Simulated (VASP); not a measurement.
These are PBEsol GGA, VASP's PBE PAW potentials (set 64) (plane waves; VASP) values and carry that method's errors.

VASP input:

File POSCAR:
```
ZnS
5.5102070
  1.0000000281   0.0000000000   0.0000000000
  0.0000000000   0.7081898766   0.0000000000
  0.0000000000   0.0000000000   0.6747619383
Zn S
2 2
Cartesian
  0.9960436165   0.0000000000   0.0000000000
  0.4960436024   0.3540949383   0.3373809691
  0.2539564186   0.0000000000   0.3373809691
  0.7539564327   0.3540949383   0.0000000000
```

File KPOINTS:
```
Regular mesh
0
gamma
4 6 6
0 0 0
```

KPOINTS_OPT:
```
k-points along high-symmetry lines
15
Line-mode
Reciprocal
  0.000000   0.000000   0.000000 ! GAMMA
  0.500000   0.500000   0.000000 ! S

  0.000000   0.000000   0.000000 ! GAMMA
  0.000000   0.000000   0.500000 ! Z

  0.000000   0.000000   0.000000 ! GAMMA
  0.500000   0.000000   0.000000 ! X

  0.000000   0.000000   0.000000 ! GAMMA
  0.000000   0.500000   0.000000 ! Y

  0.000000   0.000000   0.000000 ! GAMMA
  0.500000   0.000000   0.500000 ! U

  0.000000   0.000000   0.000000 ! GAMMA
  0.000000   0.500000   0.500000 ! T

  0.500000   0.500000   0.000000 ! S
  0.500000   0.500000   0.500000 ! R

  0.000000   0.000000   0.500000 ! Z
  0.500000   0.500000   0.500000 ! R
```

INCAR:
```
! general
SYSTEM  = ZnS
PREC    = Accurate
ENCUT   = 400
LREAL   = .FALSE.
LASPH   = .TRUE.

! electronic loop
EDIFF   = 1E-6
NELM    = 100
ALGO    = Normal
LMAXMIX = 4

! smearing
ISMEAR  = 0
SIGMA   = 0.05

! functional
GGA     = PS

! ions
ISIF    = 2

! output
LWAVE   = .TRUE.
LCHARG  = .FALSE.
LORBIT  = 11
```

POTCAR, in this order: Zn S (PBE.64 set). Program: vasp_std.

What VASP printed:

### OSZICAR
```
       N       E                     dE             d eps       ncg     rms          rms(c)
DAV:   1     0.211024458647E+03    0.21102E+03   -0.15347E+04  2112   0.165E+03
DAV:   2     0.329495059753E+01   -0.20773E+03   -0.20219E+03  2250   0.339E+02
DAV:   3    -0.155235215433E+02   -0.18818E+02   -0.18745E+02  2532   0.108E+02
DAV:   4    -0.159215663700E+02   -0.39804E+00   -0.39772E+00  2436   0.164E+01
DAV:   5    -0.159292034107E+02   -0.76370E-02   -0.76362E-02  2562   0.221E+00    0.950E+00
DAV:   6    -0.151069349938E+02    0.82227E+00   -0.21783E+00  3010   0.461E+01    0.729E+00
DAV:   7    -0.151314992766E+02   -0.24564E-01   -0.16896E+00  2172   0.781E+00    0.325E+00
DAV:   8    -0.151155928157E+02    0.15906E-01   -0.81802E-02  2864   0.390E+00    0.106E+00
DAV:   9    -0.151151697800E+02    0.42304E-03   -0.16407E-02  2860   0.230E+00    0.229E-01
DAV:  10    -0.151153065574E+02   -0.13678E-03   -0.11075E-03  2388   0.348E-01    0.142E-01
DAV:  11    -0.151154206487E+02   -0.11409E-03   -0.18721E-04  2346   0.140E-01    0.795E-02
DAV:  12    -0.151154156706E+02    0.49781E-05   -0.32455E-05  2562   0.122E-01    0.795E-03
DAV:  13    -0.151154165615E+02   -0.89085E-06   -0.22901E-06  1888   0.168E-02
   1 F= -.15115417E+02 E0= -.15115417E+02  d E =-.983426E-14
       N       E                     dE             ncg
       N       E                     dE             ncg
       N       E                     dE             ncg
```

OUTCAR:
```
------------------------ aborting loop because EDIFF is reached ----------------------------------------
  FORCE on cell =-STRESS in cart. coord.  units (eV):
  Direction    XX          YY          ZZ          XY          YZ          ZX
  --------------------------------------------------------------------------------------
  Total       -1.8452075     -2.4424972     -0.1546973      0.0000000      0.0000000      0.0000000
  in kB      -36.9787090    -48.9486379     -3.1001977      0.0000000      0.0000000      0.0000000
  external PRESSURE =     -29.6758482 kB  Pullay stress =       0.0000000 kB
  volume of cell :       79.95
      direct lattice vectors                 reciprocal lattice vectors
     5.510207155  0.000000000  0.000000000     0.181481380  0.000000000  0.000000000
     0.000000000  3.902272815  0.000000000     0.000000000  0.256260914  0.000000000
     0.000000000  0.000000000  3.718077956     0.000000000  0.000000000  0.268956168
  FREE ENERGIE OF THE ION-ELECTRON SYSTEM (eV)
  ---------------------------------------------------
  free  energy   TOTEN  =       -15.1154165615 eV

  energy  without entropy=      -15.1154165615  energy(sigma->0) =      -15.11541656

 total charge

# of ion       s       p       d       tot
------------------------------------------
    1        0.521   0.469   9.796  10.786
    2        0.521   0.469   9.796  10.786
    3        1.310   2.401   0.000   3.711
    4        1.310   2.401   0.000   3.711
--------------------------------------------------
tot          3.663   5.741  19.591  28.995
```
(Selected blocks of OUTCAR.)

The compound is ZnS in the zinc blende structure. This cell is a film held at an in-plane strain of +3 % and +3 %.
